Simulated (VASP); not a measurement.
Input:

```xyz
20
Lattice="4.2254 0.0000 0.0000 0.0000 2.5551 0.0000 0.0000 0.0000 26.0937" Properties=species:S:1:pos:R:3 pbc="T T T"
B      0.0000     0.0000    17.8412
B      2.1127     1.2775    17.1036
B      0.0000     1.2775    15.6284
B      2.1127     0.0000    14.8908
B      0.0000     0.0000    13.4156
B      2.1127     1.2775    12.6781
B      0.0000     1.2775    11.2029
B      2.1127     0.0000    10.4653
B      0.0000     0.0000     8.9901
B      2.1127     1.2775     8.2525
N      1.5845     0.0000    17.8412
N      3.6972     1.2775    17.1036
N      1.5845     1.2775    15.6284
N      3.6972     0.0000    14.8908
N      1.5845     0.0000    13.4156
N      3.6972     1.2775    12.6781
N      1.5845     1.2775    11.2029
N      3.6972     0.0000    10.4653
N      1.5845     0.0000     8.9901
N      3.6972     1.2775     8.2525
```

Level of theory: PBE GGA, VASP's PBE PAW potentials (set 64) (plane waves; VASP). Run with PREC = Normal, LREAL = Auto, EDIFF = 1E-5, 450 eV cut-off, 5×8×1 Γ-centred mesh, Gaussian smearing of 0.050 eV, potentials B N.

The lattice vectors are held fixed.

The ions are relaxed. Give the cell that the relaxation ends in.

```xyz
20
Lattice="4.2254 0.0000 0.0000 0.0000 2.5551 0.0000 0.0000 0.0000 26.0937" Properties=species:S:1:pos:R:3 pbc="T T T"
B      0.1255     0.0000    17.6170
B      2.0863     1.2775    17.2166
B      0.0213     1.2775    15.6045
B      2.1042     0.0000    14.9015
B      0.0020     0.0000    13.4128
B      2.1147     1.2775    12.6808
B      4.2169     1.2775    11.1921
B      2.1340     0.0000    10.4891
B      4.1990     0.0000     8.8770
B      2.2382     1.2775     8.4767
N      1.5094     0.0000    17.7865
N      3.6673     1.2775    17.2012
N      1.5812     1.2775    15.6164
N      3.6938     0.0000    14.9073
N      1.5824     0.0000    13.4070
N      3.6951     1.2775    12.6867
N      1.5811     1.2775    11.1864
N      3.6939     0.0000    10.4773
N      1.5546     0.0000     8.8924
N      3.6221     1.2775     8.3071
```

How much energy does the relaxation gain?

The energy (σ→0) changes by -131.2 meV/atom, in 21 ionic steps.

The cell is a thin slab with vacuum, built from BN (wurtzite, a metastable high-pressure form): (100) face.
